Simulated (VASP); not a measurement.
Method: PBE GGA, VASP's PBE PAW potentials (set 64) (plane waves; VASP).

Input for VASP

**INCAR**
```
ALGO  =  Fast
EDIFF  =  1E-5
EDIFFG  =  -0.03
ENCUT  =  400
GGA  =  PE
IBRION  =  2
ISIF  =  2
ISMEAR  =  0
ISPIN  =  2
ISYM  =  0
LASPH  =  .TRUE.
LCHARG  =  .FALSE.
LMAXMIX  =  4
LORBIT  =  10
LREAL  =  Auto
LWAVE  =  .TRUE.
MAGMOM  =  62*0.0323
NELM  =  100
NELMIN  =  4
NSW  =  120
NUPDOWN  =  2
PREC  =  Normal
SIGMA  =  0.05
SYSTEM  =  Cd31Te31
```

### KPOINTS
```
Automatic
0
Gamma
  1 1 1
```

### POSCAR
```
Cd31Te31
1
   13.2498873591     0.0000000000     0.0000000000
    0.0000000000    13.2498873591    -0.0000000000
   -0.0000000000    -0.0000000000    13.2498873591
Cd Te
31 31
Direct
  0.5018762411   0.0021624384   0.0025288794
  0.7490794608   0.2511690873   0.9940600175
  0.7489774671   0.9937614280   0.2512604066
  0.0011021139   0.9989114817   0.9988526235
  0.2511622417   0.2521918519   0.0011625022
  0.5002387435   0.4997294897   0.9937496270
  0.7478034465   0.7488076509   0.0010780991
  0.2512044629   0.0012967069   0.2523730285
  0.4716493637   0.2246889636   0.2245687169
  0.7753353545   0.5283682048   0.2246305715
  0.5001418222   0.9935939524   0.4996329228
  0.7754446563   0.2248538480   0.5282243421
  0.7480206763   0.0010093771   0.7487634394
  0.9975723593   0.4985256565   0.0019017431
  0.2504413291   0.7493071176   0.9992159850
  0.0064787664   0.2511180879   0.2513481709
  0.2523506447   0.5119862139   0.2591925487
  0.4878246557   0.7479373043   0.2593585802
  0.9977420276   0.0017754877   0.4988778799
  0.2522659740   0.2591014194   0.5118636093
  0.7404236752   0.7476440569   0.5123373484
  0.2506741382   0.9989038382   0.7492313817
  0.4883383939   0.2591890745   0.7478276366
  0.7406395593   0.5124878971   0.7476035284
  0.9985754614   0.7487466984   0.2524644299
  0.0062994494   0.4997092050   0.4996979878
  0.2545213748   0.7455228726   0.4917138468
  0.9985346631   0.2523226692   0.7486524805
  0.2544496528   0.4917367620   0.7456427380
  0.5090418962   0.7450168211   0.7450009414
  0.0013444631   0.7489763601   0.7490034397
  0.6304487920   0.1258452363   0.1260755999
  0.8743810211   0.3696880162   0.1261666069
  0.8743714969   0.1258809929   0.3698142433
  0.1253416865   0.1248689791   0.1249205529
  0.3729324708   0.3822714319   0.1265611510
  0.6176527662   0.6271576749   0.1266491871
  0.8751979575   0.8746067907   0.1248403087
  0.3730308019   0.1267258964   0.3823199606
  0.8731090604   0.6271687418   0.3826769165
  0.6179541526   0.1263045349   0.6268533372
  0.8732323836   0.3827010917   0.6271757188
  0.8751740053   0.1247965784   0.8745897795
  0.1239117269   0.6249223955   0.1259454254
  0.3748590064   0.8758585732   0.1258230190
  0.1287365824   0.3749258193   0.3750379737
  0.3862964154   0.6134555306   0.3881675072
  0.6251333272   0.8712710682   0.3750935216
  0.1240599969   0.1258035437   0.6250693693
  0.3862821393   0.3880154197   0.6136916522
  0.6115484678   0.6127296018   0.6128075148
  0.8742387502   0.8752524816   0.6251372274
  0.3749840991   0.1255181832   0.8759019642
  0.6254076219   0.3752579613   0.8715157253
  0.8743071103   0.6251523884   0.8754582572
  0.1238421228   0.8760845728   0.3755679900
  0.1278843466   0.6254032792   0.6252685062
  0.3745393923   0.8722391532   0.6254413623
  0.1236608922   0.3753408858   0.8761208569
  0.3744600356   0.6256467207   0.8724807559
  0.6246966657   0.8760797906   0.8760377046
  0.1250211715   0.8747296429   0.8746808516
```

POTCAR, in this order: Cd Te (PBE.64 set). Program: vasp_gam.

### Question
What will the output report for the largest plane-wave count and the FFT grid (NGX, NGY, NGZ)?

### Answer

- largest plane-wave count: 21106
- FFT grid (NGX, NGY, NGZ): 70 × 70 × 70

The cell is a supercell with a defect, built from CdTe (zinc blende): vac_Cd-vac_Te.
